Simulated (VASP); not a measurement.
Input:

```
CELL_PARAMETERS angstrom
      1.31129    -2.27123     0.00000
      1.31129     2.27123     0.00000
      0.00000     0.00000     4.80530
ATOMIC_POSITIONS crystal
  Zn 0.33333 0.66667 0.25000
  Zn 0.66667 0.33333 0.75000
```

Computed with PBE GGA, VASP's PBE PAW potentials (set 64) (plane waves; VASP). Numerical set-up: 500 eV cut-off, 16×16×8 Γ-centred mesh, first-order Methfessel-Paxton smearing of 0.10 eV, potentials Zn.

Energy and stress use the plane-wave basis of the starting cell.

The ions, cell shape and volume at an external pressure of 10.0 GPa are relaxed. Give the cell that the relaxation ends in.

```
CELL_PARAMETERS angstrom
      1.29505    -2.24309     0.00000
      1.29505     2.24309     0.00000
      0.00000     0.00000     4.69788
ATOMIC_POSITIONS crystal
  Zn 0.33333 0.66667 0.25000
  Zn 0.66667 0.33333 0.75000
```
Space group P6_3/mmc (194), at a tolerance of 0.03 Å.

How do energy and volume change from the first to the last step?

The energy (σ→0) changes by +30.6 meV/atom and the volume by -4.6 %, in 5 ionic steps.

```tsv
step	E(σ→0) (eV)	max force (eV/Å)	pressure (GPa)	volume (Å³)
1	-2.2018	0.000	4.93	28.62
2	-2.1033	0.000	12.71	26.79
3	-2.1434	0.000	10.01	27.35
4	-2.1419	0.000	9.94	27.32
5	-2.1406	0.000	9.97	27.29
```

The compound is Zn in the hcp structure. This run relaxes it under an external pressure of 10 GPa. Symmetry was kept, so distortions that lower it aren't found.
